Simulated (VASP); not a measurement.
Computed with PBEsol GGA with spin-orbit coupling, VASP's PBE PAW potentials (set 64) (plane waves; VASP).

VASP ran on this input.

File KPOINTS_OPT:
```
k-points along high-symmetry lines
5
Line-mode
Reciprocal
  0.000000   0.000000   0.000000 ! GAMMA
  0.500000   0.000000   0.000000 ! M

  0.500000   0.000000   0.000000 ! M
  0.333333   0.333333   0.000000 ! K

  0.333333   0.333333   0.000000 ! K
  0.000000   0.000000   0.000000 ! GAMMA

  0.000000   0.000000   0.000000 ! GAMMA
  0.000000   0.000000   0.500000 ! A

  0.000000   0.000000   0.500000 ! A
  0.500000   0.000000   0.500000 ! L

  0.500000   0.000000   0.500000 ! L
  0.333333   0.333333   0.500000 ! H

  0.333333   0.333333   0.500000 ! H
  0.000000   0.000000   0.500000 ! A

  0.500000   0.000000   0.500000 ! L
  0.500000   0.000000   0.000000 ! M

  0.333333   0.333333   0.500000 ! H
  0.333333   0.333333   0.000000 ! K
```

**KPOINTS**
```
kpoints
0
G
  10 10 3
0 0 0
```

INCAR:
```
SYSTEM  =  TaS2
PREC  =  Accurate; ENCUT  =  400; LREAL  =  .FALSE.
LASPH  =  .TRUE.
EDIFF  =  1E-6; NELM  =  100; ALGO  =  Normal
LMAXMIX  =  6
ISMEAR  =  0; SIGMA  =  0.05
GGA  =  PS; GGA_COMPAT  =  .FALSE.
MAGMOM  =  18*0; LSORBIT  =  .TRUE.
LWAVE  =  .FALSE.; LCHARG  =  .FALSE.
```

POSCAR:
```
TaS2
1.0
  3.2925318464  -0.0000000188   0.0000000000
 -1.6462664555   2.8514163169   0.0000000000
  0.0000000000   0.0000000000  12.3722825312
Ta S
2 4
Cartesian
 -0.0000020011   1.9009451555   3.0930706328
  1.6462673920   0.9504711426   9.2792118984
 -0.0000020011   1.9009451555   7.7172921695
  1.6462673920   0.9504711426   1.5311509039
  1.6462673920   0.9504711426   4.6549903617
 -0.0000020011   1.9009451555  10.8411316273
```

POTCAR, in this order: Ta_pv S (PBE.64 set). Program: vasp_ncl.

Output of the run:

File OSZICAR:
```
       N       E                     dE             d eps       ncg     rms          rms(c)
DAV:   1     0.340876464869E+03    0.34088E+03   -0.20376E+04  3264   0.131E+03
DAV:   2    -0.288572211736E+02   -0.36973E+03   -0.36182E+03  3746   0.353E+02
DAV:   3    -0.527796228611E+02   -0.23922E+02   -0.23598E+02  3616   0.841E+01
DAV:   4    -0.534621584010E+02   -0.68254E+00   -0.67790E+00  3672   0.148E+01
DAV:   5    -0.534856558416E+02   -0.23497E-01   -0.23473E-01  3828   0.254E+00    0.288E+01
DAV:   6    -0.509309870157E+02    0.25547E+01   -0.11737E+01  3700   0.184E+01    0.154E+01
DAV:   7    -0.506824007446E+02    0.24859E+00   -0.22386E+00  3514   0.720E+00    0.405E+00
DAV:   8    -0.506569173832E+02    0.25483E-01   -0.33872E-01  3596   0.322E+00    0.140E+00
DAV:   9    -0.506534043005E+02    0.35131E-02   -0.34806E-02  3892   0.907E-01    0.803E-01
DAV:  10    -0.506512015203E+02    0.22028E-02   -0.11368E-02  3790   0.599E-01    0.314E-01
DAV:  11    -0.506511916417E+02    0.98786E-05   -0.11232E-03  3666   0.196E-01    0.989E-02
DAV:  12    -0.506511968041E+02   -0.51624E-05   -0.66094E-04  3884   0.135E-01    0.494E-02
DAV:  13    -0.506512123854E+02   -0.15581E-04   -0.10355E-04  3792   0.592E-02    0.216E-02
DAV:  14    -0.506512130031E+02   -0.61764E-06   -0.48407E-06  3450   0.155E-02
   1 F= -.50651213E+02 E0= -.50648908E+02  d E =-.461087E-02  mag=     0.0000    -0.0000    -0.0000
       N       E                     dE             ncg
       N       E                     dE             ncg
```

### OUTCAR
```
------------------------ aborting loop because EDIFF is reached ----------------------------------------
  FORCE on cell =-STRESS in cart. coord.  units (eV):
  Direction    XX          YY          ZZ          XY          YZ          ZX
  --------------------------------------------------------------------------------------
  Total        0.1182384      0.1182384     -0.1163899     -0.0000000     -0.0000000      0.0000000
  in kB        1.6309047      1.6309048     -1.6054086     -0.0000003     -0.0000000      0.0000000
  external PRESSURE =       0.5521336 kB  Pullay stress =       0.0000000 kB
  volume of cell :      116.16
      direct lattice vectors                 reciprocal lattice vectors
     3.292531846 -0.000000019  0.000000000     0.303717640  0.175351512  0.000000000
    -1.646266455  2.851416317  0.000000000     0.000000002  0.350702911  0.000000000
     0.000000000  0.000000000 12.372282531     0.000000000  0.000000000  0.080825830
  FREE ENERGIE OF THE ION-ELECTRON SYSTEM (eV)
  ---------------------------------------------------
  free  energy   TOTEN  =       -50.6512130031 eV

  energy  without entropy=      -50.6466021345  energy(sigma->0) =      -50.64890757

 Ion:    1  E_soc:     -1.3562616

 Ion:    2  E_soc:     -1.3562616

 Ion:    3  E_soc:     -0.0042642

 Ion:    4  E_soc:     -0.0042642

 Ion:    5  E_soc:     -0.0042642

 Ion:    6  E_soc:     -0.0042642
```
(Selected blocks of OUTCAR.)

Without a dispersion term in the relaxation, distances and binding between the weakly bound layers, chains or molecules are unreliable, and so is what depends on them.

The structure was generated: TaS2 was put into the 2H-MoS2 type (P6_3/mmc), which need not be its known phase. It was relaxed first, which changed the volume by +6 %.
